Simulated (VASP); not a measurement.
Level of theory: PBE GGA, VASP's PBE PAW potentials (set 64) (plane waves; VASP).

Input for VASP

INCAR:
```
LCHARG=.FALSE.
LMAXMIX=4   ! l cut-off of mixed one-centre charges
ISMEAR=-5   ! tetrahedra, Bloechl
LWAVE=.FALSE.
PREC=Accurate
SYSTEM=TiN
EDIFF=1E-6
NELM=100
ISIF=2   ! forces and stress, cell fixed
ENCUT=400
LREAL=.FALSE.
ALGO=Normal   ! blocked Davidson
LASPH=.TRUE.   ! aspherical one-centre terms
GGA=PE
```

File KPOINTS:
```
Automatic mesh
0
Gamma
9 9 9
0 0 0
```

File POSCAR:
```
TiN
1
    0.0000000000     2.1026000000     2.1026000000
    2.1026000000     0.0000000000     2.1026000000
    2.1026000000     2.1026000000     0.0000000000
Ti N
1 1
Direct
  0.0000000000   0.0000000000   0.0000000000
  0.5000000000   0.5000000000   0.5000000000
```

POTCAR, in this order: Ti_sv N (PBE.64 set). Program: vasp_std.

The resulting files:

OSZICAR:
```
       N       E                     dE             d eps       ncg     rms          rms(c)
DAV:   1     0.122544621745E+03    0.12254E+03   -0.76913E+03   844   0.142E+03
DAV:   2    -0.151322961485E+02   -0.13768E+03   -0.13217E+03   924   0.382E+02
DAV:   3    -0.243241723645E+02   -0.91919E+01   -0.90795E+01  1032   0.102E+02
DAV:   4    -0.247102835809E+02   -0.38611E+00   -0.38546E+00  1156   0.200E+01
DAV:   5    -0.247200921766E+02   -0.98086E-02   -0.97831E-02  1076   0.274E+00    0.190E+01
DAV:   6    -0.198925837196E+02    0.48275E+01   -0.30704E+01   992   0.711E+01    0.682E+00
DAV:   7    -0.196366297114E+02    0.25595E+00   -0.30211E+00   980   0.226E+01    0.511E+00
DAV:   8    -0.196833782419E+02   -0.46749E-01   -0.86240E-01   912   0.135E+01    0.348E+00
DAV:   9    -0.196140520101E+02    0.69326E-01   -0.18607E-01   896   0.681E+00    0.102E+00
DAV:  10    -0.196120253900E+02    0.20266E-02   -0.64054E-02   908   0.380E+00    0.607E-01
DAV:  11    -0.196101557399E+02    0.18697E-02   -0.82090E-03   888   0.133E+00    0.118E-01
DAV:  12    -0.196100813041E+02    0.74436E-04   -0.79337E-04  1236   0.421E-01    0.337E-02
DAV:  13    -0.196100900653E+02   -0.87612E-05   -0.85200E-05  1036   0.131E-01    0.132E-02
DAV:  14    -0.196100895520E+02    0.51331E-06   -0.49890E-06   944   0.279E-02
   1 F= -.19610090E+02 E0= -.19610090E+02  d E =0.000000E+00
```

OUTCAR:
```
------------------------ aborting loop because EDIFF is reached ----------------------------------------
  FORCE on cell =-STRESS in cart. coord.  units (eV):
  Direction    XX          YY          ZZ          XY          YZ          ZX
  --------------------------------------------------------------------------------------
  Total        0.5246950      0.5246950      0.5246950      0.0000000     -0.0000000      0.0000000
  in kB       45.2186431     45.2186431     45.2186431      0.0000000     -0.0000000      0.0000000
  external PRESSURE =      45.2186431 kB  Pullay stress =       0.0000000 kB
  volume of cell :       18.59
      direct lattice vectors                 reciprocal lattice vectors
     0.000000000  2.102600000  2.102600000    -0.237800818  0.237800818  0.237800818
     2.102600000  0.000000000  2.102600000     0.237800818 -0.237800818  0.237800818
     2.102600000  2.102600000  0.000000000     0.237800818  0.237800818 -0.237800818
 POSITION                                       TOTAL-FORCE (eV/Angst)
 -----------------------------------------------------------------------------------
      0.00000      0.00000      0.00000         0.000000      0.000000     -0.000000
      2.10260      2.10260      2.10260         0.000000      0.000000      0.000000
 -----------------------------------------------------------------------------------
    total drift:                                0.000000     -0.000000      0.000000
  FREE ENERGIE OF THE ION-ELECTRON SYSTEM (eV)
  ---------------------------------------------------
  free  energy   TOTEN  =       -19.6100895520 eV

  energy  without entropy=      -19.6100895520  energy(sigma->0) =      -19.61008955
```
(Selected blocks of OUTCAR.)

At this cut-off the stress carries a Pulay error, which pulls relaxed volumes low. For a metal the tetrahedron method with Blöchl corrections gives inexact stress and forces.

The structure comes from a computed database's TiN entry; how it stands against other phases isn't given here. The cell was not relaxed at this level. The run is one of a series of settings (ISMEAR = -5, SIGMA removed against the base run), some of them coarse on purpose. The electron count is odd and the run is not spin-polarised, which forces a metal.
